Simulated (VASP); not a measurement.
These are PBE GGA, VASP's PBE PAW potentials (set 64) (plane waves; VASP 6.6.1) values and carry that method's errors.

Input for VASP

INCAR:
```
SYSTEM = Ge(100) with 1 H
PREC = Normal
ENCUT = 450
EDIFF = 1E-6
NELM = 100
ALGO = Normal
LREAL = Auto
LASPH = .TRUE.
ISMEAR = 0
SIGMA = 0.05
GGA = PE
LMAXMIX = 4
LWAVE = .FALSE.
LCHARG = .FALSE.
NELMIN = 4
LDIPOL = .TRUE.
IDIPOL = 3
DIPOL = 0.5 0.5 0.5
SYMPREC = 1E-4
ISPIN = 2
NUPDOWN = 1
MAGMOM = 41*0.0244
LORBIT = 11
LVHAR = .TRUE.
```

### KPOINTS
```
Regular mesh
0
Gamma
4 4 1
```

POSCAR:
```
Ge(100) with 1 H
1
    8.1458700000     0.0000000000     0.0000000000
    0.0000000000     8.1458700000     0.0000000000
    0.0000000000     0.0000000000    27.5352000000
Ge H
32 9
Direct
  0.0000000000   0.9988213429   0.3067897279
  0.2498401593   0.9977761342   0.3578695308
  0.2485719768   0.2430189901   0.4119440046
  0.0000000000   0.2391499893   0.4651122758
  0.0000000000   0.9955276412   0.5212132230
  0.2522536805   0.9916570814   0.5743059111
  0.2457577615   0.2561709741   0.6221276411
  0.0000000000   0.3551408488   0.6681039664
  0.0000000000   0.4991163166   0.3095117544
  0.2495481167   0.4974497989   0.3609516379
  0.2493257434   0.7519813237   0.4117153850
  0.0000000000   0.7529773563   0.4646444541
  0.0000000000   0.4958165408   0.5133658776
  0.2505883263   0.4996223489   0.5645275142
  0.2597693722   0.7319165435   0.6243357579
  0.0000000000   0.6683724910   0.6700499851
  0.5000000000   0.9985343170   0.3067286673
  0.7501598407   0.9977761342   0.3578695308
  0.7514280232   0.2430189901   0.4119440046
  0.5000000000   0.2419980730   0.4638938685
  0.5000000000   0.9979101274   0.5197415409
  0.7477463195   0.9916570814   0.5743059111
  0.7542422385   0.2561709741   0.6221276411
  0.5000000000   0.3840943917   0.6539445514
  0.5000000000   0.4983680712   0.3096672328
  0.7504518833   0.4974497989   0.3609516379
  0.7506742566   0.7519813237   0.4117153850
  0.5000000000   0.7533224641   0.4638739280
  0.5000000000   0.4980933428   0.5130048953
  0.7494116737   0.4996223489   0.5645275142
  0.7402306278   0.7319165435   0.6243357579
  0.5000000000   0.6817534385   0.6826847904
  0.0000000000   0.1506082841   0.2727550706
  0.0000000000   0.8488219734   0.2722000869
  0.0000000000   0.6488585542   0.2747823350
  0.0000000000   0.3496873211   0.2745798580
  0.5000000000   0.1501530354   0.2726017489
  0.5000000000   0.8484193035   0.2720314132
  0.5000000000   0.6483760475   0.2748903719
  0.5000000000   0.3497177044   0.2743908331
  0.0000000000   0.2776756344   0.7202687783
```

POTCAR, in this order: Ge H (PBE.64 set). Program: vasp_std. Read from the step before: WAVECAR.

What VASP printed:

### OSZICAR
```
       N       E                     dE             d eps       ncg     rms          rms(c)
DAV:   1    -0.168414155359E+03   -0.16841E+03   -0.35903E-06  2966   0.199E-03    0.203E-04
DAV:   2    -0.168414155314E+03    0.45135E-07   -0.86780E-08  2478   0.963E-04    0.114E-04
DAV:   3    -0.168414155267E+03    0.46916E-07   -0.15013E-08  2088   0.406E-04    0.659E-05
DAV:   4    -0.168414155207E+03    0.60313E-07   -0.68542E-09  1836   0.193E-04
   1 F= -.16841416E+03 E0= -.16841268E+03  d E =-.295939E-02  mag=     1.0000
```

OUTCAR:
```
------------------------ aborting loop because EDIFF is reached ----------------------------------------
  FORCE on cell =-STRESS in cart. coord.  units (eV):
  Direction    XX          YY          ZZ          XY          YZ          ZX
  --------------------------------------------------------------------------------------
  Total        1.5513087      6.3538931     -0.9469487      0.0000000      0.3998520      0.0000000
  in kB        1.3603343      5.5716945     -0.8303742      0.0000000      0.3506281      0.0000000
  external PRESSURE =       2.0338849 kB  Pullay stress =       0.0000000 kB
  volume of cell :     1827.10
      direct lattice vectors                 reciprocal lattice vectors
     8.145870000  0.000000000  0.000000000     0.122761596  0.000000000  0.000000000
     0.000000000  8.145870000  0.000000000     0.000000000  0.122761596  0.000000000
     0.000000000  0.000000000 27.535200000     0.000000000  0.000000000  0.036317150
 POSITION                                       TOTAL-FORCE (eV/Angst)
 -----------------------------------------------------------------------------------
      0.00000      8.13627      8.44752        -0.000000      0.042221     -0.033484
      2.03517      8.12775      9.85401        -0.006756     -0.005027     -0.017384
      2.02484      1.97960     11.34296         0.031922     -0.010626      0.011864
      0.00000      1.94808     12.80696        -0.000000      0.014150     -0.066002
      0.00000      8.10944     14.35171        -0.000000     -0.001230     -0.019534
      2.05483      8.07791     15.81363        -0.024709      0.027466      0.025957
      2.00191      2.08674     17.13041        -0.003903      0.000163      0.028102
      0.00000      2.89293     18.39638        -0.000000     -0.015364     -0.011986
      0.00000      4.06574      8.52247        -0.000000     -0.026454      0.019578
      2.03279      4.05216      9.93888        -0.013545     -0.024619      0.018727
      2.03098      6.12554     11.33667        -0.005953      0.015912      0.001203
      0.00000      6.13366     12.79408        -0.000000     -0.017020     -0.025167
      0.00000      4.03886     14.13563        -0.000000      0.003208     -0.000155
      2.04126      4.06986     15.54438        -0.017243      0.004818      0.012370
      2.11605      5.96210     17.19121         0.035266     -0.004768     -0.028504
      0.00000      5.44448     18.44996        -0.000000     -0.008423     -0.021910
      4.07294      8.13393      8.44584        -0.000000      0.024174     -0.028445
      6.11070      8.12775      9.85401         0.006756     -0.005027     -0.017384
      6.12103      1.97960     11.34296        -0.031922     -0.010626      0.011864
      4.07294      1.97128     12.77341        -0.000000     -0.017438     -0.009256
      4.07294      8.12885     14.31119        -0.000000      0.001875      0.027077
      6.09104      8.07791     15.81363         0.024709      0.027466      0.025957
      6.14396      2.08674     17.13041         0.003903      0.000163      0.028102
      4.07294      3.12878     18.00649        -0.000000      0.023716     -0.057060
      4.07294      4.05964      8.52675        -0.000000     -0.028573      0.031774
      6.11308      4.05216      9.93888         0.013545     -0.024619      0.018727
      6.11489      6.12554     11.33667         0.005953      0.015912      0.001203
      4.07294      6.13647     12.77286        -0.000000      0.010638      0.002101
      4.07294      4.05740     14.12569        -0.000000      0.039327      0.011900
      6.10461      4.06986     15.54438         0.017243      0.004818      0.012370
      6.02982      5.96210     17.19121        -0.035266     -0.004768     -0.028504
      4.07294      5.55347     18.79786        -0.000000      0.001777      0.032546
      0.00000      1.22684      7.51037        -0.000000     -0.008779     -0.010006
      0.00000      6.91439      7.49508        -0.000000     -0.028320     -0.041953
      0.00000      5.28552      7.56619        -0.000000      0.044233      0.017150
      0.00000      2.84851      7.56061        -0.000000     -0.027307      0.019546
      4.07294      1.22313      7.50614        -0.000000     -0.006168     -0.003252
      4.07294      6.91111      7.49044        -0.000000     -0.003839     -0.009651
      4.07294      5.28159      7.56916        -0.000000      0.024899      0.048238
      4.07294      2.84875      7.55541        -0.000000     -0.030517      0.038515
      0.00000      2.26191     19.83274        -0.000000     -0.017423     -0.015235
 -----------------------------------------------------------------------------------
    total drift:                                0.000000      0.162169      0.093500
  FREE ENERGIE OF THE ION-ELECTRON SYSTEM (eV)
  ---------------------------------------------------
  free  energy   TOTEN  =      -168.4141552071 eV

  energy  without entropy=     -168.4111958136  energy(sigma->0) =     -168.41267551

 total charge

# of ion       s       p       d       tot
------------------------------------------
    1        1.103   1.366   0.081   2.550
    2        1.122   1.237   0.054   2.413
    3        1.131   1.206   0.054   2.391
    4        1.134   1.204   0.054   2.393
    5        1.139   1.176   0.051   2.367
    6        1.141   1.159   0.052   2.352
    7        1.142   1.191   0.051   2.384
    8        1.120   1.237   0.066   2.423
    9        1.103   1.366   0.081   2.550
   10        1.123   1.228   0.053   2.404
   11        1.131   1.208   0.054   2.393
   12        1.135   1.199   0.054   2.388
   13        1.137   1.219   0.056   2.413
   14        1.146   1.191   0.058   2.394
   15        1.146   1.162   0.052   2.360
   16        1.200   1.057   0.037   2.294
   17        1.103   1.362   0.081   2.546
   18        1.122   1.237   0.054   2.413
   19        1.131   1.206   0.054   2.391
   20        1.136   1.201   0.054   2.391
   21        1.138   1.181   0.052   2.370
   22        1.141   1.159   0.052   2.352
   23        1.142   1.191   0.051   2.384
   24        1.206   1.037   0.044   2.288
   25        1.103   1.362   0.080   2.545
   26        1.123   1.228   0.053   2.404
   27        1.131   1.208   0.054   2.393
   28        1.133   1.206   0.054   2.393
   29        1.135   1.222   0.057   2.414
   30        1.146   1.191   0.058   2.394
   31        1.146   1.162   0.052   2.360
   32        1.245   0.993   0.038   2.276
   33        0.537   0.014   0.000   0.551
   34        0.538   0.014   0.000   0.552
   35        0.538   0.014   0.000   0.551
   36        0.537   0.014   0.000   0.551
   37        0.537   0.014   0.000   0.551
   38        0.537   0.014   0.000   0.551
   39        0.537   0.014   0.000   0.550
   40        0.537   0.014   0.000   0.551
   41        0.528   0.011   0.000   0.539
--------------------------------------------------
tot         41.260  38.673   1.797  81.729
...
```
(Selected blocks of OUTCAR.)

This is a single-point run with the atoms held fixed, and its electronic steps converged. The geometry is not fully relaxed: forces of up to 0.07 eV/Å remain.

The cell is a thin slab with vacuum, built from Ge (diamond).
